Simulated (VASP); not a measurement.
CoS: relaxation of cell and atoms with LDA

Crystal: CoS.

```
Co S
1.0
     3.45552    0.00000    0.00000
    -1.72776    2.99257    0.00000
     0.00000    0.00000    3.37242
Co S
1 1
Cartesian
  0.0000 0.0000 0.0000
  1.7278 0.9975 1.6862
```

Measurements of this composition are mostly on another form, of space group No. 194.

| Item | Value |
| --- | --- |
| Program | VASP 6.6.1 |
| Task | relaxation of cell and atoms |
| Functional | LDA |
| Potentials or basis | VASP PAW LDA potentials, release 64 (Co, S) |
| Cutoff | 600 eV |
| k mesh | 7 × 7 × 6 |
| Occupations | fermi-dirac, width 0.05 eV |
| Spin | collinear spin, ferromagnetic start |
| Starting moments | [2.0, 0.0] μB |
| Target pressure | 10 GPa |
| Further INCAR settings | ALGO = Fast; EDIFF = 1e-07; IBRION = 2; EDIFFG = -0.005; NSW = 60; ISIF = 3 |
| Target pressure | 10 GPa |

```
Relaxed volume                                         : 11.26 Å³/atom
Relaxed cell                                           : a = 3.037 Å, b = 3.037 Å, c = 2.820 Å, α = 90.00°, β = 90.00°, γ = 120.00°
Space group after relaxing (to 0.05 Å)                 : P-6m2 (No. 187)
Energy change on relaxing (the enthalpy is what falls) : -696.9 meV/atom
Ionic steps                                            : 17
Pressure after relaxing                                : 9.9 GPa
Band gap on the k mesh                                 : none (metal or under the smearing width)
Net moment                                             : 0.00 μB per cell
Valence electrons inside the program's atomic spheres  : Co 8.58; S 3.68
```

The path:
```
step  energy change (eV)  largest force (eV/Å)  pressure (GPa)  volume (Å³)
   1              0.0000                0.0000          -24.89        34.87
   2              2.8720                0.0000          123.33        18.98
   3             -0.9348                0.0000          -23.62        28.88
   4             -1.3417                0.0000          -12.15        25.50
   5             -1.3613                0.0000           14.31        22.09
   6             -1.3958                0.0000            9.98        22.56
   7             -1.3821                0.0000           11.45        22.35
   8             -1.4015                0.0000            8.37        22.66
   9             -1.3921                0.0000            9.76        22.50
  10             -1.3907                0.0000           10.02        22.48
  11             -1.3909                0.0000           10.13        22.48
  12             -1.3915                0.0000           10.11        22.49
  13             -1.3918                0.0000           10.09        22.49
  14             -1.3920                0.0000           10.01        22.50
  15             -1.3923                0.0000           10.10        22.50
  16             -1.3925                0.0000           10.08        22.50
  17             -1.3938                0.0000            9.95        22.53
```

Final structure:
```cif
data_structure
_symmetry_space_group_name_H-M 'P 1'
_symmetry_Int_Tables_number 1
_cell_length_a 3.0369
_cell_length_b 3.0369
_cell_length_c 2.8203
_cell_angle_alpha 90.000
_cell_angle_beta 90.000
_cell_angle_gamma 120.000
_cell_volume 22.53
loop_
_atom_site_label
_atom_site_type_symbol
_atom_site_fract_x
_atom_site_fract_y
_atom_site_fract_z
_atom_site_occupancy
Co1 Co 0.00000 0.00000 0.00000 1
S1 S 0.66667 0.33333 0.50000 1
```

Levels at points of the mesh, in eV from the Fermi level:
Spin up:
```
           k point  band 4  band 5  band 6  band 7  band 8  band 9  band 10  band 11
(0.00, 0.00, 0.00)   -3.70   -1.89   -1.55   -1.55    1.44    1.44     5.31     7.39
(0.00, 0.00, 0.50)   -3.70   -2.31   -2.31   -0.57    1.16    1.16     8.10     9.78
```
Spin down:
| k point | band 5 | band 6 | band 7 | band 8 | band 9 | band 10 |
| --- | --- | --- | --- | --- | --- | --- |
| (0.00, 0.00, 0.00) | -1.89 | -1.56 | -1.56 | 1.44 | 1.44 | 5.31 |
| (0.00, 0.00, 0.50) | -2.31 | -2.31 | -0.57 | 1.16 | 1.16 | 8.10 |

Run time: 5.2 min on 1 thread of AMD EPYC 9R45 (Zen 5) (shared host), peak memory 0.16 GiB.

Caveat: the starting moments collapsed, and a magnetic state may lie lower; the cell is relaxed towards a set pressure, so the enthalpy falls and the energy may rise; the volume moved by over 15 % at a fixed basis, so the end points are rough. With open d or f shells a metallic result of LDA can be an artefact of self-interaction; +U or a hybrid may open a gap.
